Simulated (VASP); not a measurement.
These are PBE GGA, VASP's PBE PAW potentials (set 64) (plane waves; VASP) values and carry that method's errors.

The input files of a VASP run:

File KPOINTS:
```
Automatic
0
Gamma
14 14 2
0 0 0
```

INCAR:
```
! general
SYSTEM  = Al, (111) planes slid
PREC    = Normal
ENCUT   = 400
LREAL   = Auto
LASPH   = .TRUE.
SYMPREC = 1E-4

! electronic loop
EDIFF   = 1E-6
NELM    = 100
NELMIN  = 4
ALGO    = Normal

! smearing
ISMEAR  = 1
SIGMA   = 0.1

! functional
GGA     = PE

! output
LWAVE   = .FALSE.
LCHARG  = .FALSE.
LORBIT  = 11
LVHAR   = .TRUE.
```

File POSCAR:
```
Al, (111) planes slid
1.0
  2.8637820000   0.0000000000   0.0000000000
 -1.4318910000   2.4801080000   0.0000000000
 -0.1789860000  -0.1033380000  21.0444170000
Al
9
Cart
 -0.0000007159  -0.0000004134   0.0021044417
  1.4318905047   0.8267023381   2.3403706590
 -0.0000002746   1.6534050896   4.6786368763
 -0.0000000539  -0.0000001589   7.0169030936
  1.4318911667   0.8267025926   9.3551693108
  0.0000002084   1.6534052407  11.6934565726
  0.0000004290  -0.0000000078  14.0317227898
  1.4318916497   0.8267027437  16.3699890071
  0.0000008703   1.6534054952  18.7082552244
```

POTCAR, in this order: Al (PBE.64 set). Program: vasp_std. Read from the step before: WAVECAR.

What VASP printed:

### OUTCAR
```
 ion  position               nearest neighbor table
   1  0.000  0.000  0.000-   9 2.75   2 2.86   2 2.86   2 2.86   9 2.93   9 2.93
   2  0.676  0.338  0.111-   1 2.86   3 2.86   1 2.86   3 2.86   1 2.86   3 2.86
   3  0.352  0.676  0.222-   2 2.86   4 2.86   2 2.86   4 2.86   4 2.86   2 2.86
   4  0.028  0.014  0.333-   5 2.86   3 2.86   3 2.86   5 2.86   3 2.86   5 2.86
   5  0.704  0.352  0.445-   4 2.86   4 2.86   4 2.86   6 2.86   6 2.86   6 2.86
   6  0.380  0.690  0.556-   7 2.86   7 2.86   7 2.86   5 2.86   5 2.86   5 2.86
   7  0.056  0.028  0.667-   8 2.86   6 2.86   6 2.86   8 2.86   6 2.86   8 2.86
   8  0.731  0.366  0.778-   7 2.86   9 2.86   9 2.86   7 2.86   9 2.86   7 2.86
   9  0.407  0.704  0.889-   1 2.75   8 2.86   8 2.86   8 2.86   1 2.93   1 2.93
  LATTYP: Found a base centered monoclinic cell.
 ALAT       =     4.9602159444
 B/A-ratio  =     0.5773502735
 C/A-ratio  =     4.2428458927
 COS(beta)  =    -0.0098204411
 Subroutine PRICEL returns:
 Original cell was already a primitive cell.
 Subroutine GETGRP returns: Found  4 space group operations
The static configuration has the point symmetry C_1h.
 The point group associated with its full space group is C_2h.
The dynamic configuration has the point symmetry C_1h.
 Subroutine INISYM returns: Found  4 space group operations
 Subroutine IBZKPT returns following result:
 Found    114 irreducible k-points:

 Following reciprocal coordinates:
            Coordinates               Weight
  0.000000  0.000000  0.000000      1.000000
  0.071429 -0.000000  0.000000      2.000000
  0.142857  0.000000  0.000000      2.000000
  0.214286 -0.000000  0.000000      2.000000
  0.285714 -0.000000  0.000000      2.000000
  0.357143 -0.000000  0.000000      2.000000
  0.428571 -0.000000  0.000000      2.000000
  0.500000 -0.000000  0.000000      1.000000
  0.000000  0.071429 -0.000000      4.000000
  0.071429  0.071429 -0.000000      4.000000
  0.142857  0.071429  0.000000      4.000000
  0.214286  0.071429 -0.000000      4.000000
  0.285714  0.071429 -0.000000      4.000000
...
```

**OSZICAR**
```
       N       E                     dE             d eps       ncg     rms          rms(c)
DAV:   1    -0.336637543219E+02   -0.33664E+02   -0.12963E-02  4934   0.466E-01    0.101E-01
DAV:   2    -0.336950219340E+02   -0.31268E-01   -0.34289E-01  5180   0.235E+00    0.427E-01
DAV:   3    -0.336614670449E+02    0.33555E-01   -0.21487E-01  5436   0.190E+00    0.130E-02
DAV:   4    -0.336618966627E+02   -0.42962E-03   -0.44673E-03  4808   0.174E-01    0.941E-03
DAV:   5    -0.336619149324E+02   -0.18270E-04   -0.34096E-04  4672   0.451E-02    0.541E-03
DAV:   6    -0.336619156197E+02   -0.68725E-06   -0.48853E-05  4344   0.184E-02    0.312E-03
DAV:   7    -0.336619160497E+02   -0.42997E-06   -0.89820E-06  3030   0.802E-03
   1 F= -.33661916E+02 E0= -.33661663E+02  d E =-.757758E-03
```

**OUTCAR**
```
------------------------ aborting loop because EDIFF is reached ----------------------------------------
  FORCE on cell =-STRESS in cart. coord.  units (eV):
  Direction    XX          YY          ZZ          XY          YZ          ZX
  --------------------------------------------------------------------------------------
  Total       -0.2042381     -0.3718309     -1.2246944      0.1451396      0.1696841      0.2939015
  in kB       -2.1892734     -3.9857370    -13.1277676      1.5557829      1.8188814      3.1503942
  external PRESSURE =      -6.4342593 kB  Pullay stress =       0.0000000 kB
  volume of cell :      149.47
      direct lattice vectors                 reciprocal lattice vectors
     2.863782000  0.000000000  0.000000000     0.349188590  0.201604124  0.003959874
    -1.431891000  2.480108000  0.000000000     0.000000000  0.403208247  0.001979942
    -0.178986000 -0.103338000 21.044417000     0.000000000  0.000000000  0.047518541
 POSITION                                       TOTAL-FORCE (eV/Angst)
 -----------------------------------------------------------------------------------
     -0.00000     -0.00000      0.00210         0.112671      0.065051      0.052831
      1.43189      0.82670      2.34037         0.002811      0.001623     -0.003996
     -0.00000      1.65341      4.67864        -0.004520     -0.002610      0.002599
     -0.00000     -0.00000      7.01690         0.003957      0.002285     -0.001405
      1.43189      0.82670      9.35517         0.000000      0.000000      0.000000
      0.00000      1.65341     11.69346        -0.003957     -0.002285      0.001405
      0.00000     -0.00000     14.03172         0.004520      0.002610     -0.002599
      1.43189      0.82670     16.36999        -0.002811     -0.001623      0.003996
      0.00000      1.65341     18.70826        -0.112671     -0.065051     -0.052831
 -----------------------------------------------------------------------------------
    total drift:                                0.000223      0.000132     -0.000098
  FREE ENERGIE OF THE ION-ELECTRON SYSTEM (eV)
  ---------------------------------------------------
  free  energy   TOTEN  =       -33.6619160497 eV

  energy  without entropy=      -33.6611582915  energy(sigma->0) =      -33.66166346

 total charge

# of ion       s       p       d       tot
------------------------------------------
    1        0.429   0.338   0.000   0.767
    2        0.428   0.337   0.000   0.765
    3        0.428   0.337   0.000   0.765
    4        0.428   0.337   0.000   0.765
    5        0.428   0.337   0.000   0.765
    6        0.428   0.337   0.000   0.765
    7        0.428   0.337   0.000   0.765
    8        0.428   0.337   0.000   0.765
    9        0.429   0.338   0.000   0.767
--------------------------------------------------
tot          3.855   3.035   0.000   6.890
```
(Selected blocks of OUTCAR.)

The cell is a supercell, built from Al (fcc). VASP warned that the highest band is occupied, so more bands are needed.
